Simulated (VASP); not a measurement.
Computed with PBE GGA, VASP's PBE PAW potentials (set 64) (plane waves; VASP).

VASP input:

**POSCAR**
```
Cd(001) slab
1
    3.0048406256     0.0000000000     0.0000000000
   -1.5024203128     2.6022686153     0.0000000000
    0.0000000000     0.0000000000    27.6152562485
Cd
4
Direct
  0.6666670000   0.3333330000   0.4489749950
  0.3333330000   0.6666670000   0.3423235701
  0.6666670000   0.3333330000   0.6576764299
  0.3333330000   0.6666670000   0.5510250050
```

INCAR:
```
SYSTEM = Cd(001) slab
PREC = Normal
ENCUT = 400
EDIFF = 1E-6
NELM = 100
ALGO = Normal
LREAL = .FALSE.
LASPH = .TRUE.
ISMEAR = 1
SIGMA = 0.1
GGA = PE
LMAXMIX = 4
LWAVE = .FALSE.
LCHARG = .FALSE.
NELMIN = 4
LDIPOL = .TRUE.
IDIPOL = 3
DIPOL = 0.5 0.5 0.5
LVHAR = .TRUE.
LORBIT = 11
```

**KPOINTS**
```
Automatic mesh
0
Gamma
11 11 1
0 0 0
```

POTCAR, in this order: Cd (PBE.64 set). Program: vasp_std. Read from the step before: WAVECAR.

Output of the run:

OSZICAR:
```
       N       E                     dE             d eps       ncg     rms          rms(c)
DAV:   1    -0.278408856964E+01   -0.27841E+01   -0.18182E-05   920   0.196E-02    0.348E-03
DAV:   2    -0.278408803284E+01    0.53680E-06   -0.10153E-06   600   0.803E-03    0.179E-03
DAV:   3    -0.278408794681E+01    0.86034E-07   -0.60307E-07   552   0.458E-03    0.582E-04
DAV:   4    -0.278408795635E+01   -0.95442E-08   -0.52245E-08   520   0.186E-03
   1 F= -.27840880E+01 E0= -.27843490E+01  d E =0.783138E-03
```

### OUTCAR
```
------------------------ aborting loop because EDIFF is reached ----------------------------------------
  FORCE on cell =-STRESS in cart. coord.  units (eV):
  Direction    XX          YY          ZZ          XY          YZ          ZX
  --------------------------------------------------------------------------------------
  Total       -0.6586214     -0.6586216     -0.4143349      0.0000000      0.0000000      0.0000000
  in kB       -4.8867914     -4.8867926     -3.0742523      0.0000000      0.0000000      0.0000000
  external PRESSURE =      -4.2826121 kB  Pullay stress =       0.0000000 kB
  volume of cell :      215.93
      direct lattice vectors                 reciprocal lattice vectors
     3.004840626  0.000000000  0.000000000     0.332796352  0.192140042  0.000000000
    -1.502420313  2.602268615  0.000000000     0.000000000  0.384280083  0.000000000
     0.000000000  0.000000000 27.615256248     0.000000000  0.000000000  0.036211867
 POSITION                                       TOTAL-FORCE (eV/Angst)
 -----------------------------------------------------------------------------------
      1.50242      0.86742     12.39856         0.000000     -0.000000     -0.009937
     -0.00000      1.73485      9.45335        -0.000000      0.000000     -0.010917
      1.50242      0.86742     18.16190         0.000000     -0.000000      0.010917
     -0.00000      1.73485     15.21670        -0.000000      0.000000      0.009937
 -----------------------------------------------------------------------------------
    total drift:                                0.000000      0.000000      0.000000
  FREE ENERGIE OF THE ION-ELECTRON SYSTEM (eV)
  ---------------------------------------------------
  free  energy   TOTEN  =        -2.7840879564 eV

  energy  without entropy=       -2.7848710947  energy(sigma->0) =       -2.78434900

 total charge

# of ion       s       p       d       tot
------------------------------------------
    1        0.528   0.293   9.480  10.301
    2        0.540   0.264   9.483  10.286
    3        0.540   0.264   9.483  10.286
    4        0.528   0.293   9.480  10.301
--------------------------------------------------
tot          2.136   1.113  37.926  41.175
```
(Selected blocks of OUTCAR.)

The cell is a thin slab with vacuum, built from Cd (hcp): (001) face.
